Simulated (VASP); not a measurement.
# Initial- and final-state core-level shifts of Zn2Rh3

Wanted: the chemical shifts that photoemission would resolve in Zn2Rh3.

Calculated with VASP 6.6.1; PBEsol; plane waves and PAW (Zn, Rh_pv), in the first sound run; inputs show where later runs differ.

**1. Starting point**

The cell holds 20 atoms: 8 Zn and 12 Rh. Cell: a = 5.416 Å, b = 5.416 Å, c = 22.845 Å, α = 90.0°, β = 90.0°, γ = 60.0°. It derives from Rh. Overlayer: added Zn, how one layer, both faces. Regions: layer 1, 4 atoms (4 Zn); layer 2, 4 atoms (4 Rh); layer 3, 4 atoms (4 Rh); other layers, 8 atoms (4 Rh and 4 Zn). Vacuum lies along c.

**2. Relaxation**

The free atoms are relaxed first inside the given cell, which is kept (ISIF = 0), since core levels depend on the positions.

The input, INCAR:

```
SYSTEM = Zn2Rh3
PREC = Normal
ENCUT = 330
EDIFF = 1E-05
NELM = 100
ISMEAR = 0
SIGMA = 0.1
LREAL = Auto
ALGO = Fast
GGA = PS
NBANDS = 171
LASPH = .TRUE.
LWAVE = .FALSE.
LCHARG = .FALSE.
KPAR = 2
NCORE = 4
IBRION = 2
NSW = 50
ISIF = 0
EDIFFG = -0.05
```

The input, POSCAR:

```
Zn2Rh3
1.0
    5.4164379439      0.0000000000      0.0000000000
    2.7082189719      4.6907728574      0.0000000000
    0.0000000000      0.0000000000     22.8450061240
Zn Rh
8 12
Selective dynamics
Direct
    0.0000000000      0.0000000000      0.6935873000  T T T
    0.5000000000      0.0000000000      0.6935873000  T T T
    0.0000000000      0.5000000000      0.6935873000  T T T
    0.5000000000      0.5000000000      0.6935873000  T T T
    0.8333333330      0.3333333330      0.3064127000  T T T
    0.3333333330      0.3333333330      0.3064127000  T T T
    0.8333333330      0.8333333330      0.3064127000  T T T
    0.3333333330      0.8333333330      0.3064127000  T T T
    0.8333333330      0.3333333330      0.5967936500  T T T
    0.3333333330      0.3333333330      0.5967936500  T T T
    0.8333333330      0.8333333330      0.5967936500  T T T
    0.3333333330      0.8333333330      0.5967936500  T T T
    0.1666666670      0.1666666670      0.5000000000  F F F
    0.6666666670      0.1666666670      0.5000000000  F F F
    0.1666666670      0.6666666670      0.5000000000  F F F
    0.6666666670      0.6666666670      0.5000000000  F F F
    0.0000000000      0.0000000000      0.4032063500  T T T
    0.5000000000      0.0000000000      0.4032063500  T T T
    0.0000000000      0.5000000000      0.4032063500  T T T
    0.5000000000      0.5000000000      0.4032063500  T T T
```

The input, KPOINTS:

```
Automatic mesh
0
Gamma
4 4 1
0 0 0
```

The projector-augmented-wave data sets are Zn and Rh_pv (PBE family, release 64).

Started as:

```bash
mpirun -np 8 vasp_std
```

Output:

```text
[banner, memory and clock lines left out]
running    8 mpi-ranks, on    1 nodes
 distrk:  each k-point on    4 cores,    2 groups
 distr:  one band on    4 cores,    1 groups

 POSCAR found type information on POSCAR ZnRh
 POSCAR found :  2 types and      20 ions
|                                                                             |
|               ----> ADVICE to this user running VASP <----                  |
|                                                                             |
|     You enforced a specific xc type in the INCAR file but a different       |
|     [... a line on the potential file left out ...]
|     I HOPE YOU KNOW WHAT YOU ARE DOING!                                     |
|                                                                             |

 LDA part: xc-table for (Slater+PW92), standard interpolation
 POSCAR, INCAR and KPOINTS ok, starting setup
 FFT: planning ... GRIDC
 FFT: planning ... GRID_SOFT
 FFT: planning ... GRID
 WAVECAR not read
 entering main loop
       N       E                     dE             d eps       ncg     rms          rms(c)
DAV:   1     0.275705443627E+04    0.27571E+04   -0.12378E+05  1560   0.139E+03
DAV:   2     0.138558064508E+03   -0.26185E+04   -0.25258E+04  1376   0.451E+02
DAV:   3    -0.108125192357E+03   -0.24668E+03   -0.22574E+03  1444   0.149E+02
DAV:   4    -0.118437751395E+03   -0.10313E+02   -0.10088E+02  1472   0.320E+01
DAV:   5    -0.118618688440E+03   -0.18094E+00   -0.18058E+00  1720   0.355E+00    0.346E+01
RMM:   6    -0.110531597833E+03    0.80871E+01   -0.24670E+01  1368   0.162E+01    0.151E+01
RMM:   7    -0.116041209069E+03   -0.55096E+01   -0.13177E+01  1371   0.108E+01    0.225E+01
RMM:   8    -0.109917576855E+03    0.61236E+01   -0.42611E+00  1373   0.528E+00    0.982E+00
RMM:   9    -0.109472314629E+03    0.44526E+00   -0.18392E+00  1369   0.347E+00    0.685E+00
RMM:  10    -0.108969929685E+03    0.50238E+00   -0.42012E-01  1373   0.166E+00    0.167E+00
RMM:  11    -0.108945082469E+03    0.24847E-01   -0.20958E-02  1380   0.407E-01    0.784E-01
RMM:  12    -0.108942755741E+03    0.23267E-02   -0.86143E-03  1377   0.298E-01    0.299E-01
RMM:  13    -0.108942329978E+03    0.42576E-03   -0.22562E-03  1413   0.140E-01    0.125E-01
RMM:  14    -0.108942331249E+03   -0.12712E-05   -0.57158E-04  1422   0.751E-02    0.606E-02
RMM:  15    -0.108942325519E+03    0.57301E-05   -0.16337E-04  1383   0.323E-02    0.133E-02
RMM:  16    -0.108942375211E+03   -0.49693E-04   -0.48590E-05   992   0.173E-02    0.107E-02
RMM:  17    -0.108942404499E+03   -0.29287E-04   -0.16622E-05   842   0.932E-03    0.713E-03
RMM:  18    -0.108942443111E+03   -0.38612E-04   -0.71718E-06   807   0.676E-03    0.574E-03
RMM:  19    -0.108942461849E+03   -0.18738E-04   -0.37882E-06   791   0.568E-03    0.154E-03
RMM:  20    -0.108942463128E+03   -0.12797E-05   -0.13053E-06   701   0.339E-03
   1 F= -.10894246E+03 E0= -.10889532E+03  d E =-.108942E+03
 curvature:   0.00 expect dE= 0.000E+00 dE for cont linesearch  0.000E+00
 trial: gam= 0.00000 g(F)=  0.714E-01 g(S)=  0.000E+00 ort = 0.000E+00 (trialstep = 0.100E+01)
 search vector abs. value=  0.714E-01
 bond charge predicted
       N       E                     dE             d eps       ncg     rms          rms(c)
DAV:   1    -0.108995226628E+03   -0.52765E-01   -0.17324E+01  1445   0.109E+01    0.332E-01
RMM:   2    -0.109008607734E+03   -0.13381E-01   -0.13520E-01  1510   0.130E+00    0.293E-01
RMM:   3    -0.109010077564E+03   -0.14698E-02   -0.13704E-02  1420   0.394E-01    0.378E-01
RMM:   4    -0.109009139656E+03    0.93791E-03   -0.26797E-03  1427   0.171E-01    0.125E-01
RMM:   5    -0.109009300419E+03   -0.16076E-03   -0.62116E-04  1427   0.754E-02    0.701E-02
RMM:   6    -0.109009260872E+03    0.39548E-04   -0.16375E-04  1348   0.430E-02    0.182E-02
RMM:   7    -0.109009266694E+03   -0.58225E-05   -0.29603E-05   947   0.182E-02
   2 F= -.10900927E+03 E0= -.10896063E+03  d E =-.668036E-01
[...]
3 F= -.10915543E+03 E0= -.10910019E+03  d E =-.212969E+00
[...]
4 F= -.10911367E+03 E0= -.10904690E+03  d E =-.171207E+00
[...]
5 F= -.10919311E+03 E0= -.10913233E+03  d E =-.250651E+00
 curvature:  -1.01 expect dE=-0.405E-01 dE for cont linesearch -0.124E-03
 trial: gam= 0.52210 g(F)=  0.403E-01 g(S)=  0.000E+00 ort = 0.296E-02 (trialstep = 0.206E+01)
 search vector abs. value=  0.628E-01
 bond charge predicted
       N       E                     dE             d eps       ncg     rms          rms(c)
DAV:   1    -0.108432797228E+03    0.76031E+00   -0.88080E+01  1563   0.520E+01    0.184E+00
RMM:   2    -0.109241398890E+03   -0.80860E+00   -0.81954E+00  1519   0.981E+00    0.196E+00
RMM:   3    -0.109270103252E+03   -0.28704E-01   -0.60851E-01  1495   0.248E+00    0.220E+00
RMM:   4    -0.109236494147E+03    0.33609E-01   -0.91168E-02  1549   0.936E-01    0.642E-01
RMM:   5    -0.109238033968E+03   -0.15398E-02   -0.24643E-02  1436   0.459E-01    0.606E-01
RMM:   6    -0.109234270407E+03    0.37636E-02   -0.87246E-03  1431   0.267E-01    0.268E-01
RMM:   7    -0.109234294446E+03   -0.24039E-04   -0.23361E-03  1449   0.144E-01    0.528E-02
RMM:   8    -0.109234370364E+03   -0.75918E-04   -0.58579E-04  1595   0.654E-02    0.274E-02
RMM:   9    -0.109234377594E+03   -0.72308E-05   -0.92722E-05  1243   0.270E-02
   6 F= -.10923438E+03 E0= -.10917407E+03  d E =-.412630E-01
 trial-energy change:   -0.041263  1 .order   -0.041346   -0.086117    0.003424
 step:   1.9810(harm=  1.9810)  dis= 0.03416  next Energy=  -109.234527 (dE=-0.414E-01)
 reached required accuracy - stopping structural energy minimisation
```

Wall time 3.5 min (8 MPI ranks of Intel Xeon Platinum 8375C at 2.90GHz (Ice Lake), shared host); peak memory 1.4 GiB.

Lines that name or quote the potential files are left out of all logs, and their timing lines are given in words.

Parts of OUTCAR (step 2):

```text
ion  position               nearest neighbor table
   1  0.000  0.000  0.694-   9 2.71  12 2.71  11 2.71   3 2.71   3 2.71   4 2.71   4 2.71   2 2.71
                             2 2.71
   2  0.500  0.000  0.694-  10 2.71  11 2.71  12 2.71   4 2.71   4 2.71   3 2.71   3 2.71   1 2.71
                             1 2.71
   3  0.000  0.500  0.694-  11 2.71  10 2.71   9 2.71   1 2.71   1 2.71   2 2.71   2 2.71   4 2.71
                             4 2.71
   4  0.500  0.500  0.694-  12 2.71   9 2.71  10 2.71   2 2.71   2 2.71   1 2.71   1 2.71   3 2.71
                             3 2.71
   5  0.833  0.333  0.306-  17 2.71  20 2.71  19 2.71   7 2.71   7 2.71   8 2.71   8 2.71   6 2.71
                             6 2.71
   6  0.333  0.333  0.306-  18 2.71  19 2.71  20 2.71   8 2.71   8 2.71   7 2.71   7 2.71   5 2.71
                             5 2.71
   7  0.833  0.833  0.306-  19 2.71  18 2.71  17 2.71   5 2.71   5 2.71   6 2.71   6 2.71   8 2.71
                             8 2.71
   8  0.333  0.833  0.306-  20 2.71  17 2.71  18 2.71   6 2.71   6 2.71   5 2.71   5 2.71   7 2.71
                             7 2.71
   9  0.833  0.333  0.597-  14 2.71   1 2.71   4 2.71  16 2.71   3 2.71  13 2.71  11 2.71  11 2.71
                            12 2.71  12 2.71  10 2.71  10 2.71
  10  0.333  0.333  0.597-  13 2.71   2 2.71   3 2.71  15 2.71   4 2.71  14 2.71  12 2.71  12 2.71
                            11 2.71  11 2.71   9 2.71   9 2.71
  11  0.833  0.833  0.597-  16 2.71   3 2.71   2 2.71  14 2.71   1 2.71  15 2.71   9 2.71   9 2.71
                            10 2.71  10 2.71  12 2.71  12 2.71
  12  0.333  0.833  0.597-  15 2.71   4 2.71   1 2.71  13 2.71   2 2.71  16 2.71  10 2.71  10 2.71
                             9 2.71   9 2.71  11 2.71  11 2.71
  13  0.167  0.167  0.500-  10 2.71  19 2.71  18 2.71  12 2.71  17 2.71   9 2.71  15 2.71  15 2.71
                            16 2.71  16 2.71  14 2.71  14 2.71
  14  0.667  0.167  0.500-   9 2.71  20 2.71  17 2.71  11 2.71  18 2.71  10 2.71  16 2.71  16 2.71
                            15 2.71  15 2.71  13 2.71  13 2.71
  15  0.167  0.667  0.500-  12 2.71  17 2.71  20 2.71  10 2.71  19 2.71  11 2.71  13 2.71  13 2.71
                            14 2.71  14 2.71  16 2.71  16 2.71
  16  0.667  0.667  0.500-  11 2.71  18 2.71  19 2.71   9 2.71  20 2.71  12 2.71  14 2.71  14 2.71
                            13 2.71  13 2.71  15 2.71  15 2.71
  17  0.000  0.000  0.403-   5 2.71  15 2.71   8 2.71  14 2.71   7 2.71  13 2.71  19 2.71  19 2.71
                            20 2.71  20 2.71  18 2.71  18 2.71
  18  0.500  0.000  0.403-   6 2.71  16 2.71   7 2.71  13 2.71   8 2.71  14 2.71  20 2.71  20 2.71
                            19 2.71  19 2.71  17 2.71  17 2.71
  19  0.000  0.500  0.403-   7 2.71  13 2.71   6 2.71  16 2.71   5 2.71  15 2.71  17 2.71  17 2.71
                            18 2.71  18 2.71  20 2.71  20 2.71
  20  0.500  0.500  0.403-   8 2.71  14 2.71   5 2.71  15 2.71   6 2.71  16 2.71  18 2.71  18 2.71
                            17 2.71  17 2.71  19 2.71  19 2.71

  LATTYP: Found a hexagonal cell.
 ALAT       =     5.4164379438
 C/A-ratio  =     4.2177176884

 Subroutine GETGRP returns: Found 12 space group operations
 (whereof  6 operations were pure point group operations)

The static configuration has the point symmetry C_3v.
 The point group associated with its full space group is D_3d.

 Found      4 irreducible k-points:

   k-points           NKPTS =      4   k-points in BZ     NKDIM =      4   number of bands    NBANDS=    171

   dimension x,y,z NGX =    24 NGY =   24 NGZ =  108
   dimension x,y,z NGXF=    48 NGYF=   48 NGZF=  216

   ENCUT  =  330.0 eV  24.25 Ry    4.92 a.u.   8.02  8.02 33.84*2*pi/ulx,y,z

   NELECT =     276.0000    total number of electrons

 k-points in reciprocal lattice and weights: Automatic mesh
   0.00000000  0.00000000  0.00000000       0.062
   0.25000000 -0.00000000  0.00000000       0.375
   0.50000000 -0.00000000  0.00000000       0.188
   0.50000000  0.25000000  0.00000000       0.375

 average (electrostatic) potential at core
       1 -37.6938       2 -37.6938       3 -37.6938       4 -37.6938       5 -37.6938
       6 -37.6938       7 -37.6938       8 -37.6938       9 -80.7353      10 -80.7353
      11 -80.7353      12 -80.7353      13 -81.0093      14 -81.0093      15 -81.0093
      16 -81.0093      17 -80.7353      18 -80.7353      19 -80.7353      20 -80.7353

 E-fermi :   1.5725

 k-point     1 :       0.0000    0.0000    0.0000
  band No.  band energies     occupation
    ...
    130       0.9022      2.00000
    131       1.4694      1.85485
    132       1.6143      0.55352
    133       1.6144      0.55345
    134       1.6144      0.55345
    135       1.7561      0.00940
    136       1.7561      0.00940
    137       2.0764      0.00000
    138       2.0764      0.00000
    139       2.0764      0.00000
    ...

 k-point     2 :       0.2500   -0.0000    0.0000
  band No.  band energies     occupation
    ...
    133       0.9530      2.00000
    134       1.3057      1.99984
    135       1.3290      1.99942
    136       1.3290      1.99942
    137       1.5915      0.78745
    138       1.7590      0.00835
    139       1.7865      0.00247
    140       1.8381      0.00017
    141       1.8602      0.00005
    142       1.8779      0.00002
    ...

 k-point     3 :       0.5000   -0.0000    0.0000
  band No.  band energies     occupation
    ...
    136       0.5044      2.00000
    137       1.0260      2.00000
    138       1.0260      2.00000
    139       1.5204      1.53830
    140       1.5204      1.53830
    141       1.8150      0.00060
    142       1.8150      0.00060
    143       1.8383      0.00017
    144       1.8383      0.00017
    145       2.1924      0.00000
    ...

  energy-cutoff  :      330.00
  volume of cell :      580.43
      direct lattice vectors                 reciprocal lattice vectors
     5.416437944  0.000000000  0.000000000     0.184623180 -0.106592243  0.000000000
     2.708218972  4.690772857  0.000000000     0.000000000  0.213184486  0.000000000
     0.000000000  0.000000000 22.845006124     0.000000000  0.000000000  0.043773243

 POSITION                                       TOTAL-FORCE (eV/Angst)
 -----------------------------------------------------------------------------------
      5.41644      0.00000     15.69739        -0.000000     -0.000000     -0.029646
      2.70822      0.00000     15.69739         0.000000     -0.000000     -0.029646
      1.35411      2.34539     15.69739         0.000000     -0.000000     -0.029646
      4.06233      2.34539     15.69739         0.000000     -0.000000     -0.029646
      5.41644      1.56359      7.14762        -0.000000      0.000000      0.029646
      2.70822      1.56359      7.14762        -0.000000      0.000000      0.029646
      6.77055      3.90898      7.14762        -0.000000      0.000000      0.029646
      4.06233      3.90898      7.14762        -0.000000      0.000000      0.029646
      5.41644      1.56359     13.57709        -0.000000      0.000000      0.027568
      2.70822      1.56359     13.57709         0.000000      0.000000      0.027568
      6.77055      3.90898     13.57709        -0.000000      0.000000      0.027568
      4.06233      3.90898     13.57709         0.000000      0.000000      0.027568
      1.35411      0.78180     11.42250        -0.000000     -0.000000      0.000000
      4.06233      0.78180     11.42250        -0.000000      0.000000      0.000000
      2.70822      3.12718     11.42250        -0.000000     -0.000000      0.000000
      5.41644      3.12718     11.42250        -0.000000      0.000000      0.000000
      0.00000      0.00000      9.26792        -0.000000     -0.000000     -0.027568
      5.41644      4.69077      9.26792        -0.000000     -0.000000     -0.027568
      6.77055      2.34539      9.26792        -0.000000     -0.000000     -0.027568
      4.06233      2.34539      9.26792         0.000000     -0.000000     -0.027568
 -----------------------------------------------------------------------------------
    total drift:                                0.000001      0.000001      0.000001

  FREE ENERGIE OF THE ION-ELECTRON SYSTEM (eV)
  ---------------------------------------------------
  free  energy   TOTEN  =      -109.2343775945 eV

  energy  without entropy=     -109.1137577637  energy(sigma->0) =     -109.17406768

 reached required accuracy - stopping structural energy minimisation

[... 1 further part left out ...]
```

The PAW data sets were made with PBE, which is usual practice but a small mismatch for other functionals. The run keeps the 12 symmetry operations of its start, so it cannot find a distortion of lower symmetry.

Step by step:

```tsv
step	energy less that of the first step (eV)	largest force (eV/Å)
1	0.0000	0.4246
2	-0.0668	0.3629
3	-0.2130	0.2007
4	-0.1712	0.5290
5	-0.2507	0.3211
6	-0.2919	0.0296
```

The atoms that moved most (Å):

```tsv
atom	dx	dy	dz	length
Zn5	0.000	0.000	0.148	0.148
Zn6	0.000	0.000	0.148	0.148
Zn7	0.000	0.000	0.148	0.148
Zn8	0.000	0.000	0.148	0.148
Zn1	0.000	0.000	-0.148	0.148
Zn2	0.000	0.000	-0.148	0.148
Zn3	0.000	0.000	-0.148	0.148
Zn4	0.000	0.000	-0.148	0.148
```

The relaxed structure:

```xyz
20
Lattice="5.4164 0.0000 0.0000 2.7082 4.6908 0.0000 0.0000 0.0000 22.8450" Properties=species:S:1:pos:R:3
Zn    0.0000    0.0000   15.6974
Zn    2.7082    0.0000   15.6974
Zn    1.3541    2.3454   15.6974
Zn    4.0623    2.3454   15.6974
Zn    5.4164    1.5636    7.1476
Zn    2.7082    1.5636    7.1476
Zn    6.7705    3.9090    7.1476
Zn    4.0623    3.9090    7.1476
Rh    5.4164    1.5636   13.5771
Rh    2.7082    1.5636   13.5771
Rh    6.7705    3.9090   13.5771
Rh    4.0623    3.9090   13.5771
Rh    1.3541    0.7818   11.4225
Rh    4.0623    0.7818   11.4225
Rh    2.7082    3.1272   11.4225
Rh    5.4164    3.1272   11.4225
Rh    0.0000    0.0000    9.2679
Rh    2.7082    0.0000    9.2679
Rh    1.3541    2.3454    9.2679
Rh    4.0623    2.3454    9.2679
```

Numbers from this step:

```
free energy (TOTEN)     : -109.2344 eV
energy at zero smearing : -109.1741 eV
Fermi energy            : 1.573 eV
```

The forces on the free atoms are under 0.05 eV/Å.

(Continued in part 2 of 3.)

[Lines on the potential files, build, host, timing and source positions are cut from VASP's logs without a mark.]

[Logs are printed without paths, hosts, clocks, repeated set-up lines and the standing remarks that a program may print on its own settings, such as how far it seeks lower states.]

[Hosts, paths, dates, database ids (printed as entryN), source tags and the programs' standing remarks are cut or masked in the printed files.]
